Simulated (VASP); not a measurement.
These are PBE GGA, VASP's PBE PAW potentials (set 64) (plane waves; VASP) values and carry that method's errors.

The input files of a VASP run:

File KPOINTS:
```
Automatic mesh
0
Gamma
1 1 1
0 0 0
```

**INCAR**
```
# general
SYSTEM      = Ba
PREC        = Normal
ENCUT       = 300   # plane-wave cut-off (eV)
LREAL       = Auto
ISYM        = 0

# electronic loop
EDIFF       = 1E-5
NELM        = 100   # most electronic steps
NELMIN      = 4
ALGO        = Fast   # Davidson, then RMM-DIIS

# smearing
ISMEAR      = -1   # Fermi-Dirac
SIGMA       = 0.1034

# functional
GGA         = PE   # PBE

# ions
IBRION      = 0   # molecular dynamics
NSW         = 50
ISIF        = 2   # forces and stress, cell fixed
POTIM       = 1   # step
TEBEG       = 1200
TEEND       = 1200
MDALGO      = 2
SMASS       = 0
RANDOM_SEED = 40832 0 0

# output
LWAVE       = .FALSE.
LCHARG      = .FALSE.
```

File POSCAR:
```
Ba
1
   -7.5300000000     7.5300000000     7.5300000000
    7.5300000000    -7.5300000000     7.5300000000
    7.5300000000     7.5300000000    -7.5300000000
Ba
27
Direct
  0.0000000000   0.0000000000   0.0000000000
  0.0000000000   0.0000000000   0.3333330000
  0.0000000000   0.0000000000   0.6666670000
  0.0000000000   0.3333330000   0.0000000000
  0.0000000000   0.3333330000   0.3333330000
  0.0000000000   0.3333330000   0.6666670000
  0.0000000000   0.6666670000   0.0000000000
  0.0000000000   0.6666670000   0.3333330000
  0.0000000000   0.6666670000   0.6666670000
  0.3333330000   0.0000000000   0.0000000000
  0.3333330000   0.0000000000   0.3333330000
  0.3333330000   0.0000000000   0.6666670000
  0.3333330000   0.3333330000   0.0000000000
  0.3333330000   0.3333330000   0.3333330000
  0.3333330000   0.3333330000   0.6666670000
  0.3333330000   0.6666670000   0.0000000000
  0.3333330000   0.6666670000   0.3333330000
  0.3333330000   0.6666670000   0.6666670000
  0.6666670000   0.0000000000   0.0000000000
  0.6666670000   0.0000000000   0.3333330000
  0.6666670000   0.0000000000   0.6666670000
  0.6666670000   0.3333330000   0.0000000000
  0.6666670000   0.3333330000   0.3333330000
  0.6666670000   0.3333330000   0.6666670000
  0.6666670000   0.6666670000   0.0000000000
  0.6666670000   0.6666670000   0.3333330000
  0.6666670000   0.6666670000   0.6666670000
```

POTCAR, in this order: Ba_sv (PBE.64 set). Program: vasp_gam.

What VASP printed:

File OSZICAR:
```
...
RMM:   5    -0.499590076916E+02   -0.11419E-04   -0.11382E-04   313   0.923E-03    0.885E-03
RMM:   6    -0.499590120762E+02   -0.43846E-05   -0.55071E-05   254   0.588E-03
     38 T=  1199. E= -.46147660E+02 F= -.49959012E+02 E0= -.48832382E+02  EK= 0.40286E+01 SP= -.22E+00 SK= 0.88E-03
       N       E                     dE             d eps       ncg     rms          rms(c)
DAV:   1    -0.499458634503E+02    0.13144E-01   -0.40300E-03   316   0.118E+00    0.153E-02
RMM:   2    -0.499462143079E+02   -0.35086E-03   -0.35478E-03   409   0.720E-02    0.570E-03
RMM:   3    -0.499462649465E+02   -0.50639E-04   -0.61314E-04   433   0.343E-02    0.310E-03
RMM:   4    -0.499462829433E+02   -0.17997E-04   -0.19072E-04   445   0.139E-02    0.254E-03
RMM:   5    -0.499462905953E+02   -0.76520E-05   -0.83723E-05   273   0.772E-03
     39 T=  1199. E= -.46147529E+02 F= -.49946291E+02 E0= -.48822114E+02  EK= 0.40293E+01 SP= -.23E+00 SK= 0.90E-03
       N       E                     dE             d eps       ncg     rms          rms(c)
DAV:   1    -0.499327332969E+02    0.13550E-01   -0.36485E-03   324   0.118E+00    0.136E-02
RMM:   2    -0.499331532318E+02   -0.41993E-03   -0.42251E-03   409   0.769E-02    0.561E-03
RMM:   3    -0.499332118288E+02   -0.58597E-04   -0.69991E-04   426   0.367E-02    0.332E-03
RMM:   4    -0.499332314846E+02   -0.19656E-04   -0.20876E-04   451   0.149E-02    0.274E-03
RMM:   5    -0.499332398774E+02   -0.83928E-05   -0.88870E-05   295   0.855E-03
     40 T=  1199. E= -.46147434E+02 F= -.49933240E+02 E0= -.48811386E+02  EK= 0.40297E+01 SP= -.24E+00 SK= 0.91E-03
       N       E                     dE             d eps       ncg     rms          rms(c)
DAV:   1    -0.499191691539E+02    0.14062E-01   -0.50257E-03   320   0.118E+00    0.111E-02
RMM:   2    -0.499196968591E+02   -0.52771E-03   -0.52909E-03   410   0.872E-02    0.491E-03
RMM:   3    -0.499197693269E+02   -0.72468E-04   -0.87589E-04   432   0.418E-02    0.416E-03
RMM:   4    -0.499197948902E+02   -0.25563E-04   -0.26259E-04   464   0.174E-02    0.434E-03
RMM:   5    -0.499198060856E+02   -0.11195E-04   -0.11480E-04   319   0.102E-02    0.453E-03
RMM:   6    -0.499198113653E+02   -0.52797E-05   -0.57564E-05   260   0.611E-03
     41 T=  1199. E= -.46147345E+02 F= -.49919811E+02 E0= -.48800280E+02  EK= 0.40298E+01 SP= -.26E+00 SK= 0.92E-03
       N       E                     dE             d eps       ncg     rms          rms(c)
DAV:   1    -0.499055793847E+02    0.14227E-01   -0.35127E-03   324   0.118E+00    0.793E-03
RMM:   2    -0.499059408252E+02   -0.36144E-03   -0.36291E-03   403   0.734E-02    0.818E-03
RMM:   3    -0.499059914220E+02   -0.50597E-04   -0.59939E-04   414   0.349E-02    0.725E-03
RMM:   4    -0.499060073343E+02   -0.15912E-04   -0.17414E-04   449   0.143E-02    0.585E-03
RMM:   5    -0.499060148582E+02   -0.75239E-05   -0.82893E-05   299   0.814E-03
     42 T=  1199. E= -.46147260E+02 F= -.49906015E+02 E0= -.48788846E+02  EK= 0.40297E+01 SP= -.27E+00 SK= 0.93E-03
       N       E                     dE             d eps       ncg     rms          rms(c)
DAV:   1    -0.498914189212E+02    0.14588E-01   -0.28288E-03   316   0.117E+00    0.228E-02
RMM:   2    -0.498917588541E+02   -0.33993E-03   -0.34471E-03   405   0.690E-02    0.901E-03
RMM:   3    -0.498918105660E+02   -0.51712E-04   -0.60747E-04   409   0.331E-02    0.379E-03
RMM:   4    -0.498918252968E+02   -0.14731E-04   -0.16859E-04   417   0.132E-02    0.185E-03
RMM:   5    -0.498918337275E+02   -0.84307E-05   -0.92878E-05   277   0.716E-03
     43 T=  1199. E= -.46147169E+02 F= -.49891834E+02 E0= -.48777048E+02  EK= 0.40292E+01 SP= -.29E+00 SK= 0.94E-03
       N       E                     dE             d eps       ncg     rms          rms(c)
DAV:   1    -0.498768651275E+02    0.14960E-01   -0.28554E-03   308   0.118E+00    0.641E-03
RMM:   2    -0.498771915970E+02   -0.32647E-03   -0.32755E-03   408   0.670E-02    0.528E-03
RMM:   3    -0.498772393346E+02   -0.47738E-04   -0.57038E-04   412   0.323E-02    0.505E-03
RMM:   4    -0.498772559492E+02   -0.16615E-04   -0.18083E-04   419   0.133E-02    0.538E-03
RMM:   5    -0.498772644939E+02   -0.85447E-05   -0.91672E-05   275   0.708E-03
     44 T=  1199. E= -.46147073E+02 F= -.49877264E+02 E0= -.48764904E+02  EK= 0.40285E+01 SP= -.30E+00 SK= 0.96E-03
       N       E                     dE             d eps       ncg     rms          rms(c)
DAV:   1    -0.498618390309E+02    0.15417E-01   -0.34971E-03   316   0.118E+00    0.834E-03
RMM:   2    -0.498622207331E+02   -0.38170E-03   -0.38312E-03   414   0.747E-02    0.978E-03
RMM:   3    -0.498622735284E+02   -0.52795E-04   -0.65634E-04   437   0.356E-02    0.897E-03
RMM:   4    -0.498622900714E+02   -0.16543E-04   -0.18093E-04   445   0.144E-02    0.710E-03
RMM:   5    -0.498622982651E+02   -0.81937E-05   -0.88400E-05   298   0.868E-03
     45 T=  1198. E= -.46146955E+02 F= -.49862298E+02 E0= -.48752418E+02  EK= 0.40275E+01 SP= -.31E+00 SK= 0.97E-03
       N       E                     dE             d eps       ncg     rms          rms(c)
DAV:   1    -0.498464079043E+02    0.15882E-01   -0.42992E-03   328   0.118E+00    0.295E-02
RMM:   2    -0.498469218906E+02   -0.51399E-03   -0.52173E-03   410   0.865E-02    0.115E-02
RMM:   3    -0.498469952762E+02   -0.73386E-04   -0.87479E-04   431   0.411E-02    0.437E-03
RMM:   4    -0.498470170645E+02   -0.21788E-04   -0.24064E-04   465   0.165E-02    0.202E-03
RMM:   5    -0.498470279144E+02   -0.10850E-04   -0.10971E-04   328   0.942E-03    0.181E-03
RMM:   6    -0.498470322857E+02   -0.43713E-05   -0.47311E-05   241   0.572E-03
     46 T=  1198. E= -.46146929E+02 F= -.49847032E+02 E0= -.48739349E+02  EK= 0.40262E+01 SP= -.33E+00 SK= 0.99E-03
       N       E                     dE             d eps       ncg     rms          rms(c)
DAV:   1    -0.498306677752E+02    0.16360E-01   -0.63911E-03   350   0.118E+00    0.137E-02
RMM:   2    -0.498312329322E+02   -0.56516E-03   -0.56734E-03   414   0.955E-02    0.628E-03
RMM:   3    -0.498313175332E+02   -0.84601E-04   -0.10184E-03   462   0.460E-02    0.563E-03
RMM:   4    -0.498313414223E+02   -0.23889E-04   -0.25078E-04   481   0.185E-02    0.538E-03
RMM:   5    -0.498313540184E+02   -0.12596E-04   -0.12008E-04   357   0.117E-02    0.557E-03
RMM:   6    -0.498313588739E+02   -0.48555E-05   -0.54709E-05   264   0.668E-03
     47 T=  1198. E= -.46146876E+02 F= -.49831359E+02 E0= -.48725944E+02  EK= 0.40247E+01 SP= -.34E+00 SK= 0.10E-02
       N       E                     dE             d eps       ncg     rms          rms(c)
DAV:   1    -0.498148120428E+02    0.16542E-01   -0.21583E-03   324   0.118E+00    0.118E-02
RMM:   2    -0.498152097861E+02   -0.39774E-03   -0.39979E-03   407   0.725E-02    0.118E-02
RMM:   3    -0.498152572164E+02   -0.47430E-04   -0.55949E-04   392   0.342E-02    0.939E-03
RMM:   4    -0.498152726965E+02   -0.15480E-04   -0.17860E-04   441   0.144E-02    0.383E-03
RMM:   5    -0.498152790086E+02   -0.63120E-05   -0.71786E-05   277   0.700E-03
     48 T=  1197. E= -.46146799E+02 F= -.49815279E+02 E0= -.48712204E+02  EK= 0.40230E+01 SP= -.36E+00 SK= 0.11E-02
       N       E                     dE             d eps       ncg     rms          rms(c)
DAV:   1    -0.497983761856E+02    0.16897E-01   -0.33998E-03   316   0.117E+00    0.288E-02
RMM:   2    -0.497987537544E+02   -0.37757E-03   -0.38414E-03   407   0.742E-02    0.112E-02
RMM:   3    -0.497988087859E+02   -0.55031E-04   -0.66965E-04   424   0.350E-02    0.441E-03
RMM:   4    -0.497988252970E+02   -0.16511E-04   -0.18548E-04   444   0.142E-02    0.172E-03
RMM:   5    -0.497988331105E+02   -0.78135E-05   -0.83478E-05   288   0.784E-03
     49 T=  1197. E= -.46146744E+02 F= -.49798833E+02 E0= -.48698012E+02  EK= 0.40212E+01 SP= -.37E+00 SK= 0.11E-02
       N       E                     dE             d eps       ncg     rms          rms(c)
DAV:   1    -0.497814487004E+02    0.17377E-01   -0.25886E-03   312   0.117E+00    0.655E-03
RMM:   2    -0.497819424044E+02   -0.49370E-03   -0.49499E-03   407   0.747E-02    0.541E-03
RMM:   3    -0.497819909823E+02   -0.48578E-04   -0.56833E-04   391   0.336E-02    0.474E-03
RMM:   4    -0.497820085078E+02   -0.17525E-04   -0.18706E-04   399   0.142E-02    0.459E-03
RMM:   5    -0.497820155704E+02   -0.70626E-05   -0.78526E-05   273   0.720E-03
     50 T=  1196. E= -.46146722E+02 F= -.49782016E+02 E0= -.48683318E+02  EK= 0.40192E+01 SP= -.39E+00 SK= 0.11E-02
```

OUTCAR:
```
------------------------ aborting loop because EDIFF is reached ----------------------------------------
  FORCE on cell =-STRESS in cart. coord.  units (eV):
  Direction    XX          YY          ZZ          XY          YZ          ZX
  --------------------------------------------------------------------------------------
  Total       -3.5973109     -3.8159837     -3.4753403      0.2756202      0.1776317      0.2504156
  in kB       -3.3747657     -3.5799106     -3.2603408      0.2585691      0.1666426      0.2349238
  external PRESSURE =      -3.4050057 kB  Pullay stress =       0.0000000 kB
  kinetic pressure (ideal gas correction) =      2.51 kB
  total pressure  =     -0.89 kB
  Total+kin.    -0.651      -1.792      -0.228       1.061       0.160       0.508
  volume of cell :     1707.83
      direct lattice vectors                 reciprocal lattice vectors
    -7.530000000  7.530000000  7.530000000     0.000000000  0.066401062  0.066401062
     7.530000000 -7.530000000  7.530000000     0.066401062  0.000000000  0.066401062
     7.530000000  7.530000000 -7.530000000     0.066401062  0.066401062  0.000000000
 POSITION                                       TOTAL-FORCE (eV/Angst)
 -----------------------------------------------------------------------------------
      7.23490      7.42182      7.49658         0.252302      0.105845     -0.014188
      2.50804      2.60697     -2.31154         0.026215     -0.201199     -0.024004
     -2.38309     12.51470      2.39766        -0.163654     -0.096644      0.118269
     10.03530      4.96407     -4.82333        -0.093847      0.031173     -0.169444
      5.15088     -0.13489      0.15908        -0.128326      0.105401     -0.129938
      0.02968     10.06972      4.98331        -0.159585     -0.061867      0.036937
     -2.34244      2.56197     12.35456        -0.074814     -0.128963      0.020994
      7.70300     -2.41702      2.71421        -0.005820     -0.031209     -0.220233
      2.51804      7.57803      7.33089         0.021600      0.062723      0.106777
      4.97419     -4.96203      9.96493         0.005550     -0.001218      0.039769
      7.41536     -2.56628      7.39724        -0.000619      0.044269      0.004686
      2.53558      7.60952     -2.50221         0.169385     -0.148032      0.089021
      0.07008      0.17957      4.95013        -0.143522     -0.105231     -0.018732
      2.43994      2.80676      2.61163        -0.015485     -0.192291     -0.244155
      5.16244      5.03170      0.18550         0.005787      0.041431     -0.171148
      9.84870      4.98003     -0.20235         0.138648     -0.032469      0.159267
      5.04394     -0.01982      5.02697        -0.101700      0.004558     -0.013084
      7.47345      2.38228      2.66090         0.079469      0.120221     -0.062486
      2.54129     -2.36697     12.42437         0.081412     -0.073974      0.123612
     -2.37894      7.63867      2.62242        -0.080541     -0.018519     -0.082289
      7.64736      2.48970      7.34112        -0.018456      0.159998      0.104723
      5.07721      9.94682      0.15753        -0.125914      0.081358      0.010932
     -0.15988      4.93952      5.21638         0.031540     -0.026340     -0.082571
      2.21784      7.31684      2.38537         0.079999      0.103242      0.117397
      0.17247     -0.09368      9.94206         0.010594      0.127713      0.157677
      2.54158      2.50046      7.39807        -0.079003     -0.042284      0.191142
      4.81306      4.91155      5.06853         0.277117      0.168165     -0.061248
 -----------------------------------------------------------------------------------
    total drift:                               -0.011665     -0.004144     -0.012318
  FREE ENERGIE OF THE ION-ELECTRON SYSTEM (eV)
  ---------------------------------------------------
  free  energy   TOTEN  =       -49.7820155704 eV

  energy  without entropy=      -47.5846211442  energy(sigma->0) =      -48.68331836
  ENERGY OF THE ELECTRON-ION-THERMOSTAT SYSTEM (eV)
  ---------------------------------------------------
% ion-electron   TOTEN  =       -49.782016  see above
  kinetic energy EKIN   =         4.019219
  kin. lattice  EKIN_LAT=         0.000000  (temperature 1195.92 K)
  nose potential ES     =        -0.385062
  nose kinetic   EPS    =         0.001137
  ---------------------------------------------------
  total energy   ETOTAL =       -46.146722 eV
```
(Selected blocks of OUTCAR.)

### CONTCAR
```
Ba
   1.00000000000000
    -7.5300000000000002    7.5300000000000002    7.5300000000000002
     7.5300000000000002   -7.5300000000000002    7.5300000000000002
     7.5300000000000002    7.5300000000000002   -7.5300000000000002
  Ba
    27
Direct
    -0.0094023697131824   -0.0218143157092606   -0.0267782929465196
     0.0196165351458703    0.0130476458674642    0.3396418612031720
    -0.0098040026397913    0.0009673827444206    0.6727495612026714
     0.0093447870961856    0.3460804014818508   -0.0040258369320898
     0.0016061238405881    0.3525868456130982    0.3330667335253762
    -0.0004625668181575    0.3328682125331819    0.6706109998336935
    -0.0095265204505405    0.6648153884011010    0.0145771835523291
     0.0197342361804670    0.6917143282580097    0.3509951080916037
    -0.0100319883202175    0.6539791247229563    0.6703898054990561
     0.3321980406058386   -0.0080264949870372    0.0008073828657396
     0.3207807364083524   -0.0164281709829115    0.3219839170387677
     0.3391304937103985    0.0022157757493895    0.6736452240228097
     0.3406180378768099    0.3333476076875399    0.0165773659105999
     0.3597870778217334    0.3354298481207781    0.3483866753023834
     0.3464278069272044    0.3551093558966382    0.6769019832222407
     0.3172427660739606    0.6405277522242709   -0.0153570196896171
     0.3324800774690119    0.6687195657571983    0.3336067305830019
     0.3348720808126580    0.6729316501127625    0.6544310775338785
     0.6678217695823704   -0.0062645483443272    0.0115747483254061
     0.6813470005311040    0.0161667797553838    0.3492513436978886
     0.6527770012869091   -0.0047489202986701    0.6731113946558058
     0.6709392959567205    0.3475922664145021   -0.0023882143052909
     0.6743623026026835    0.3357569075045427    0.3173734644762239
     0.6442369171221112    0.3056578468015925    0.6331131618652117
     0.6539431341041120    0.6716159462711505    0.0052318461237646
     0.6572732171609866    0.6600035489840347    0.3347969472410686
     0.6626880096258135    0.6561482694203393    0.6457248481008226
```

One k-point (Γ) is too coarse for a metal in a 27-atom cell, so the energies and pressure carry a sampling error. The 50 steps of 1 fs start from perfect bcc sites and are too short to reach equilibrium: the potential energy is still rising at the end, and the run can't show whether barium is solid or molten at 1200 K.

The cell is a supercell, built from Ba (bcc). Its lattice is the typed one, not relaxed at this level.
